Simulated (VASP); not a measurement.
These are PBEsol GGA, VASP's PBE PAW potentials (set 64) (plane waves; VASP) values and carry that method's errors.

Input for VASP

### POSCAR
```
Sb
1
    3.3684218487     0.0000000000    -0.0000000000
   -1.6842109244     2.9171393111     0.0000000000
    0.0000000000    -0.0000000000     5.3028817026
Sb
2
Direct
  0.3333330000   0.6666670000   0.2500000000
  0.6666670000   0.3333330000   0.7500000000
```

### KPOINTS
```
K-points
0
gamma
  11 11 6
0 0 0
```

**INCAR**
```
SYSTEM = Sb
PREC = Accurate; ENCUT = 400; LREAL = .False.
LASPH = .True.
EDIFF = 1E-6; NELM = 100; ALGO = Normal
LMAXMIX = 4
ISMEAR = 1; SIGMA = 0.1
GGA = PS
IBRION = 2; NSW = 60; ISIF = 3
EDIFFG = -0.01
LWAVE = .False.; LCHARG = .False.
```

POTCAR, in this order: Sb (PBE.64 set). Program: vasp_std.

Unless said otherwise, spin-orbit coupling is left out, though it shifts the bands of the heavy elements here.

Question: Predict the energy per atom (σ→0), relaxed lattice constants a and c, band gap (on the k-mesh).

Answer: 
The energy per atom (σ→0) is -4.350 eV/atom and the band gap (on the k-mesh) is none (metal, semimetal or under 0.01 eV). The relaxed lattice constants come out as a = 3.310 Å and c = 5.484 Å.

### OSZICAR
```
...
DAV:   4    -0.870094757274E+01   -0.28322E-07   -0.39973E-07   579   0.484E-03
   7 F= -.87009476E+01 E0= -.87006975E+01  d E =-.347092E-04
       N       E                     dE             d eps       ncg     rms          rms(c)
DAV:   1    -0.870105241709E+01   -0.10487E-03   -0.77579E-03  1190   0.509E-01    0.405E-02
DAV:   2    -0.870100462955E+01    0.47788E-04   -0.18811E-04  1183   0.108E-01    0.229E-02
DAV:   3    -0.870097459770E+01    0.30032E-04   -0.74017E-05  1202   0.463E-02    0.253E-03
DAV:   4    -0.870097475609E+01   -0.15839E-06   -0.24743E-06  1019   0.117E-02
   8 F= -.87009748E+01 E0= -.87008074E+01  d E =-.618926E-04
```

The structure comes from a measured Sb entry (P6_3/mmc) of the Crystallography Open Database, whose conditions weren't checked. It is a hexagonal close-packed form, not antimony's ground state at ambient pressure, which is rhombohedral (A7). This run relaxes it at zero pressure. Symmetry was kept, so distortions that lower it aren't found. The start is the result of an earlier pass.
